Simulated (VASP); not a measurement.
All values below come from revPBE GGA, VASP's PBE PAW potentials (set 64) (plane waves; VASP 6.6.1).

VASP ran on this input.

INCAR:
```
SYSTEM = NaBr
PREC = Accurate; ENCUT = 300; LREAL = F
LASPH = T
EDIFF = 1E-6; NELM = 100; ALGO = Normal
LMAXMIX = 4
ISMEAR = -1; SIGMA = 0.05
GGA = RE
IBRION = 2; NSW = 50; ISIF = 3
EDIFFG = -0.01
LWAVE = F; LCHARG = F
```

### POSCAR
```
NaBr
1
    0.0000000000     3.0157360000     3.0157360000
    3.0157360000     0.0000000000     3.0157360000
    3.0157360000     3.0157360000     0.0000000000
Na Br
1 1
Direct
  0.0000000000   0.0000000000   0.0000000000
  0.5000000000   0.5000000000   0.5000000000
```

File KPOINTS:
```
Automatic mesh
0
Gamma
5 5 5
0 0 0
```

POTCAR, in this order: Na_pv Br (PBE.64 set). Program: vasp_std.

Q: What will the output report for the number of irreducible k-points (NKPTS), largest plane-wave count, number of space-group operations, FFT grid (NGX, NGY, NGZ)?

A: 
The number of irreducible k-points (NKPTS) is 10. The largest plane-wave count comes out as 656 and the number of space-group operations is 48. The FFT grid (NGX, NGY, NGZ) is 24 × 24 × 24.

The structure comes from a computed database's NaBr entry; how it stands against other phases isn't given here. This run relaxes it. Symmetry was kept, so distortions that lower it aren't found. The run is one of a series of settings (EDIFFG = -0.01, IBRION = 2, ISIF = 3, NSW = 50 against the base run), some of them coarse on purpose.
